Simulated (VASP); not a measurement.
Given:

```xyz
2
Lattice="0.0000 3.2566 3.2566 3.2566 0.0000 3.2566 3.2566 3.2566 0.0000" Properties=species:S:1:pos:R:3 pbc="T T T"
Na     0.0000     0.0000     0.0000
I      3.2566     3.2566     3.2566
```

Calculation: PBE GGA, VASP's PBE PAW potentials (set 64) (plane waves; VASP). Run with 480 eV cut-off, 6×6×6 Γ-centred mesh, Gaussian smearing of 0.050 eV, potentials Na_pv I.

Stress in GPa, positive for a compressed cell; the cube axes lie along x, y and z, and the ions stay on their sites.

```
strain                                      σxx    σyy    σzz
----------------------------------------  -----  -----  -----
none                                       0.10   0.10   0.10
εzz = -1.0 %                               0.18   0.18   0.43
εxx = +1.0 %, εyy = +1.0 %, εzz = +1.0 %  -0.34  -0.34  -0.34
εxx = -1.0 %, εyy = -1.0 %, εzz = -1.0 %   0.61   0.61   0.61
```

Q: Fit C11 and C12 to these rows, and predict the stress for εxx = -4.0 %, εzz = -4.0 %.

A: Least squares on Δσ_i = −C11 ε_i − C12 (ε_j + ε_k) over all components shown gives C11 = 33 GPa and C12 = 8 GPa, and so σxx, σyy, σzz = 1.70, 0.70, 1.70 GPa. The run gave 2.20, 0.81, 2.20 GPa; the difference holds the non-linear terms and numerical noise.

Left out are shears, moved atoms, failed runs and, from the fit, strains over 2.5 %.

The compound is NaI in the rock salt structure.
